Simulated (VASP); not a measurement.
These are LDA (Ceperley-Alder, Perdew-Zunger), VASP's LDA PAW potentials (set 64) (plane waves; VASP) values and carry that method's errors.

Gaps are without spin-orbit coupling.

Task: Order these relaxed crystals by band gap, smallest first: SrF2, Fm-3m (225); Li3N, P6/mmm (191); NaBr, Fm-3m (225); BaF2, Fm-3m (225).

Result: Li3N, P6/mmm (191) (1.09 eV), NaBr, Fm-3m (225) (4.10 eV), BaF2, Fm-3m (225) (6.60 eV), SrF2, Fm-3m (225) (6.89 eV)
